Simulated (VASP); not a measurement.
Given:

```
CELL_PARAMETERS angstrom
      1.81500    -3.14367     0.00000
      1.81500     3.14367     0.00000
      0.00000     0.00000     5.78000
ATOMIC_POSITIONS crystal
  Gd 0.33333 0.66667 0.25000
  Gd 0.66667 0.33333 0.75000
```

Level of theory: r2SCAN meta-GGA, VASP's PBE PAW potentials (set 64) (plane waves; VASP 6.6.1). Run with 520 eV cut-off, 10×10×6 Γ-centred mesh, first-order Methfessel-Paxton smearing of 0.10 eV, potentials Gd_3.

The 4f electrons are frozen in the core of the lanthanide potential, so 4f levels and their magnetism are missing. The run is not spin-polarised, though real Gd is a ferromagnetic metal at low temperature.

**Question.** The ions, cell shape and volume are relaxed. What does this cell relax into?

**Answer.** 
```
CELL_PARAMETERS angstrom
      1.84817    -3.20112     0.00000
      1.84817     3.20112     0.00000
      0.00000     0.00000     5.64036
ATOMIC_POSITIONS crystal
  Gd 0.33333 0.66667 0.25000
  Gd 0.66667 0.33333 0.75000
```
Space group P6_3/mmc (194), at a tolerance of 0.03 Å.

**Question.** How do energy and volume change from the first to the last step?

**Answer.** The energy (σ→0) changes by -5.9 meV/atom and the volume by +1.2 %, in 7 ionic steps.

| step | E(σ→0) (eV) | max force (eV/Å) | pressure (GPa) | volume (Å³) |
|---|---|---|---|---|
| 1 | -61.1984 | 0.000 | 0.30 | 65.96 |
| 2 | -61.2061 | 0.000 | 0.04 | 66.53 |
| 3 | -61.2091 | 0.000 | -0.41 | 67.44 |
| 4 | -61.2097 | 0.000 | -0.25 | 67.17 |
| 5 | -61.2097 | 0.000 | -0.27 | 67.20 |
| 6 | -61.2101 | 0.000 | 0.08 | 66.61 |
| 7 | -61.2101 | 0.000 | 0.01 | 66.74 |

The crystal is elemental Gd in the hcp structure. This run relaxes it. Symmetry was kept, so distortions that lower it aren't found.
